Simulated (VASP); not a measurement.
A convergence study with VASP on CeO$_{2}$ (fluorite): one setting is varied, all else stays as given below, so the limit is that of these other settings.

```yaml
crystal:
  lattice:
    - [0.00000, 2.70500, 2.70500]
    - [2.70500, 0.00000, 2.70500]
    - [2.70500, 2.70500, 0.00000]
  atoms:
    - { symbol: Ce, position: [0.00000, 0.00000, 0.00000] }
    - { symbol: O, position: [0.25000, 0.25000, 0.25000] }
    - { symbol: O, position: [0.75000, 0.75000, 0.75000] }
```

Level of theory: LDA (Ceperley-Alder, Perdew-Zunger), VASP's LDA PAW potentials (set 64) (plane waves; VASP). The tightest run used: 700 eV cut-off, 12×12×12 Monkhorst-Pack mesh, Gaussian smearing of 0.050 eV, potentials Ce O.

```csv
setting,E (eV/atom),pressure (GPa),irreducible k-points
1×1×1 mesh,-11.3553,-49.78,1
2×2×2 mesh,-9.6155,-5.31,2
3×3×3 mesh,-9.6148,-5.28,4
```

These are the cheaper rows. Estimate the results at 12×12×12 mesh, and how far the last row shown lies from them.

```csv
quantity,tightest run,last row shown is off by
E (eV/atom),-9.6168,0.0020
pressure (GPa),-5.27,-0.01
```

The compound is CeO2 in the fluorite structure. The cell was not relaxed at this level. The run is not spin-polarised, so no magnetic state was tried.
